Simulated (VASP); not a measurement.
Computed with PBE GGA, VASP's PBE PAW potentials (set 64) (plane waves; VASP).

A VASP calculation is set up with these files.

**INCAR**
```
! general
SYSTEM  = Mo(100) slab
PREC    = Normal
ENCUT   = 400   ! plane-wave cut-off (eV)
LREAL   = .FALSE.   ! projection in real space or not
LASPH   = .TRUE.   ! aspherical one-centre terms

! electronic loop
EDIFF   = 1E-6   ! SCF stop (eV)
NELM    = 100
NELMIN  = 4
ALGO    = Normal   ! blocked Davidson
LMAXMIX = 4   ! l cut-off of mixed one-centre charges

! smearing
ISMEAR  = 1
SIGMA   = 0.1   ! width (eV)

! functional
GGA     = PE

! output
LWAVE   = .FALSE.
LCHARG  = .FALSE.
LORBIT  = 11   ! lm-projected
LVHAR   = .TRUE.

! other
LDIPOL  = .TRUE.
IDIPOL  = 3
DIPOL   = 0.5 0.5 0.5
```

### POSCAR
```
Mo(100) slab
1
    3.1640240712     0.0000000000     0.0000000000
    0.0000000000     3.1640240712     0.0000000000
    0.0000000000     0.0000000000    30.8869016472
Mo
10
Direct
  0.5000000000   0.0000000000   0.2746127005
  0.0000000000   0.5000000000   0.3191338222
  0.5000000000   0.0000000000   0.3729366765
  0.0000000000   0.5000000000   0.4223931711
  0.5000000000   0.0000000000   0.4752388814
  0.0000000000   0.5000000000   0.5247611186
  0.5000000000   0.0000000000   0.5776068289
  0.0000000000   0.5000000000   0.6270633235
  0.5000000000   0.0000000000   0.6808661778
  0.0000000000   0.5000000000   0.7253872995
```

File KPOINTS:
```
Automatic
0
Gamma
 9 9 1
```

POTCAR, in this order: Mo_sv (PBE.64 set). Program: vasp_std. Read from the step before: WAVECAR.

Task: What will the output report for the number of irreducible k-points (NKPTS), largest plane-wave count, number of space-group operations, FFT grid (NGX, NGY, NGZ)?

Result: 
```
Property                                        Value
--------------------------------------  -------------
number of irreducible k-points (NKPTS)             15
largest plane-wave count                         5661
number of space-group operations                   16
FFT grid (NGX, NGY, NGZ)                16 × 16 × 160
```

The cell is a thin slab with vacuum, built from Mo (bcc): (100) face.
